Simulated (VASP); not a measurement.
Consider the following.

```
CELL_PARAMETERS angstrom
     11.56740     0.00000     0.00000
      0.00000    11.56740     0.00000
      0.00000     0.00000    11.56740
ATOMIC_POSITIONS crystal
  Ge 0.50000 0.00000 0.00000
  Ge 0.62500 0.12500 0.12500
  Ge 0.75000 0.25000 0.00000
  Ge 0.87500 0.37500 0.12500
  Ge 0.75000 0.00000 0.25000
  Ge 0.87500 0.12500 0.37500
  Ge 0.00000 0.00000 0.00000
  Ge 0.12500 0.12500 0.12500
  Ge 0.25000 0.25000 0.00000
  Ge 0.37401 0.37355 0.12512
  Ge 0.50000 0.50000 0.00000
  Ge 0.62500 0.62500 0.12500
  Ge 0.75000 0.75000 0.00000
  Ge 0.87500 0.87500 0.12500
  Ge 0.25000 0.00000 0.25000
  Ge 0.37125 0.12086 0.37193
  Ge 0.49785 0.24619 0.25377
  Ge 0.62541 0.37913 0.37851
  Ge 0.75000 0.50000 0.25000
  Ge 0.87500 0.62500 0.37500
  Ge 0.50000 0.00000 0.50000
  Ge 0.62500 0.12500 0.62500
  Ge 0.75000 0.25000 0.50000
  Ge 0.87500 0.37500 0.62500
  Ge 0.75000 0.00000 0.75000
  Ge 0.87500 0.12500 0.87500
  Ge 0.00000 0.50000 0.00000
  Ge 0.12500 0.62500 0.12500
  Ge 0.25000 0.75000 0.00000
  Ge 0.37500 0.87500 0.12500
  Ge 0.00000 0.25000 0.25000
  Ge 0.12604 0.37293 0.37655
  Ge 0.24725 0.50198 0.25104
  Ge 0.37594 0.62669 0.37536
  Ge 0.50000 0.75000 0.25000
  Ge 0.62500 0.87500 0.37500
  Ge 0.00000 0.00000 0.50000
  Ge 0.12500 0.12500 0.62500
  Ge 0.25351 0.24929 0.50046
  Ge 0.37607 0.37914 0.62646
  Ge 0.49953 0.49756 0.50341
  Ge 0.62500 0.62500 0.62500
  Ge 0.75000 0.75000 0.50000
  Ge 0.87500 0.87500 0.62500
  Ge 0.25000 0.00000 0.75000
  Ge 0.37500 0.12500 0.87500
  Ge 0.50000 0.25000 0.75000
  Ge 0.62500 0.37500 0.87500
  Ge 0.75000 0.50000 0.75000
  Ge 0.87500 0.62500 0.87500
  Ge 0.00000 0.75000 0.25000
  Ge 0.12500 0.87500 0.37500
  Ge 0.00000 0.50000 0.50000
  Ge 0.12500 0.62500 0.62500
  Ge 0.25000 0.75000 0.50000
  Ge 0.37500 0.87500 0.62500
  Ge 0.00000 0.25000 0.75000
  Ge 0.12500 0.37500 0.87500
  Ge 0.25000 0.50000 0.75000
  Ge 0.37500 0.62500 0.87500
  Ge 0.50000 0.75000 0.75000
  Ge 0.62500 0.87500 0.87500
  Ge 0.00000 0.75000 0.75000
  Ge 0.12500 0.87500 0.87500
  Li 0.37608 0.37745 0.37539
```
Cell charge +1.

All values below come from PBE GGA, VASP's PBE PAW potentials (set 64) (plane waves; VASP). Run with PREC = Normal, LREAL = Auto, ISYM = 0, NELECT = 256.0, EDIFF = 1E-5, 400 eV cut-off, 1×1×1 Γ-centred mesh, Gaussian smearing of 0.050 eV, potentials Ge Li.

The cell is charged, with a uniform compensating background. The supercell is sampled at Γ alone, which is coarse: total energies, pressure and levels can be off, energies of defects by several tenths of an eV.

Problem. The ions are relaxed. Which structure does the run end with?

Solution. 
```
CELL_PARAMETERS angstrom
     11.56740     0.00000     0.00000
      0.00000    11.56740     0.00000
      0.00000     0.00000    11.56740
ATOMIC_POSITIONS crystal
  Ge 0.49858 0.99845 0.00016
  Ge 0.62885 0.12283 0.12138
  Ge 0.75020 0.24972 0.00035
  Ge 0.87582 0.37591 0.12477
  Ge 0.75018 0.99838 0.25158
  Ge 0.87577 0.12628 0.37433
  Ge 0.99876 0.99872 0.00042
  Ge 0.12511 0.12539 0.12364
  Ge 0.24851 0.24838 0.00072
  Ge 0.37531 0.37567 0.12322
  Ge 0.49958 0.49915 0.00110
  Ge 0.62605 0.62603 0.12389
  Ge 0.74920 0.74901 0.00069
  Ge 0.87553 0.87582 0.12401
  Ge 0.24821 0.99839 0.24984
  Ge 0.37551 0.12342 0.37406
  Ge 0.50267 0.24461 0.24775
  Ge 0.62708 0.37612 0.37499
  Ge 0.74911 0.49937 0.25038
  Ge 0.87574 0.62534 0.37427
  Ge 0.49981 0.99837 0.50140
  Ge 0.62597 0.12558 0.62447
  Ge 0.74946 0.24846 0.50156
  Ge 0.87573 0.37585 0.62426
  Ge 0.74919 0.99890 0.75085
  Ge 0.87552 0.12568 0.87414
  Ge 0.99830 0.49835 0.00028
  Ge 0.12232 0.62919 0.12113
  Ge 0.24994 0.74975 0.00003
  Ge 0.37583 0.87588 0.12433
  Ge 0.99918 0.24841 0.25036
  Ge 0.12432 0.37595 0.37433
  Ge 0.24487 0.50316 0.24721
  Ge 0.37571 0.62791 0.37445
  Ge 0.50000 0.74926 0.25016
  Ge 0.62584 0.87588 0.37419
  Ge 0.99846 0.99853 0.50014
  Ge 0.12275 0.12292 0.62758
  Ge 0.24641 0.24541 0.50459
  Ge 0.37621 0.37664 0.62653
  Ge 0.50324 0.50353 0.50563
  Ge 0.62936 0.62965 0.62799
  Ge 0.75049 0.74994 0.50022
  Ge 0.87591 0.87623 0.62453
  Ge 0.25006 0.99829 0.75187
  Ge 0.37579 0.12626 0.87437
  Ge 0.50001 0.24851 0.75134
  Ge 0.62569 0.37593 0.87458
  Ge 0.75020 0.49839 0.75195
  Ge 0.87587 0.62618 0.87442
  Ge 0.99810 0.74970 0.25156
  Ge 0.12560 0.87584 0.37425
  Ge 0.99899 0.49935 0.50157
  Ge 0.12518 0.62638 0.62467
  Ge 0.24843 0.74946 0.50162
  Ge 0.37577 0.87586 0.62435
  Ge 0.99837 0.24978 0.75183
  Ge 0.12580 0.37593 0.87451
  Ge 0.24829 0.49984 0.75137
  Ge 0.37583 0.62546 0.87451
  Ge 0.49856 0.74992 0.75213
  Ge 0.62595 0.87610 0.87451
  Ge 0.99896 0.74932 0.75097
  Ge 0.12557 0.87585 0.87419
  Li 0.37536 0.37602 0.37554
```
Cell charge +1.

Problem. How much energy does the relaxation gain?

Solution. The energy (σ→0) changes by -4.9 meV/atom, in 13 ionic steps.

The cell is a supercell with a defect, built from Ge (diamond): Li_i, charge +1. The run is not spin-polarised, so no state with unpaired spins was tried.
